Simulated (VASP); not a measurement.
Input for VASP

**INCAR**
```
LCHARG  =  F
LWAVE  =  F
PREC  =  Accurate
EDIFF  =  1E-6   # SCF stop (eV)
ISIF  =  3
ALGO  =  Normal   # blocked Davidson
ENCUT  =  400   # plane-wave cut-off (eV)
LASPH  =  T
NSW  =  60
SIGMA  =  0.05
LREAL  =  F   # projection in real space or not
ISMEAR  =  0   # Gaussian
LMIXTAU  =  T
NELM  =  100   # most electronic steps
EDIFFG  =  -0.01   # ionic stop
SYSTEM  =  CaS
IBRION  =  2
METAGGA  =  R2SCAN
```

POSCAR:
```
CaS
1
    0.0000000000     2.8450000000     2.8450000000
    2.8450000000     0.0000000000     2.8450000000
    2.8450000000     2.8450000000     0.0000000000
Ca S
1 1
Direct
  0.0000000000   0.0000000000   0.0000000000
  0.5000000000   0.5000000000   0.5000000000
```

### KPOINTS
```
Regular mesh
0
G
 7 7 7
0 0 0
```

POTCAR, in this order: Ca_sv S (PBE.64 set). Program: vasp_std.

Question: Translate this r2SCAN calculation to the unnamed code.

Answer: One equivalent input (not run):
Unnamed-code input:
```yaml
crystal:
  lattice:
    - [0.0000000, 2.8450000, 2.8450000]
    - [2.8450000, 0.0000000, 2.8450000]
    - [2.8450000, 2.8450000, 0.0000000]
  atoms:
    - { symbol: Ca, position: [0.0000000, 0.0000000, 0.0000000] }
    - { symbol: S, position: [0.5000000, 0.5000000, 0.5000000] }
kpoints:
  mp_grid: { grid: [7, 7, 7] }
hamiltonian:
  xc: r2scan
  pseudopotentials: { kind: paw }
scf:
  occupations: { method: gaussian, width: 0.05 }
  max_iter: 100
relax:
  max_steps: 60
  f_tol: 0.01
  cell: {}
output: { forces: true, stress: true, eigenvalues: true }
```
The two are equivalent in intent, not identical: each code has its own PAW files, so the cut-off isn't converted (ENCUT is set for VASP's; basis.ecutwfc is left out, and the unnamed code then takes the one that its files recommend); the unnamed code stops its SCF on the density residual and VASP on the energy change (EDIFF).

The compound is CaS in the rock salt structure. This run relaxes it. Symmetry was kept, so distortions that lower it aren't found.
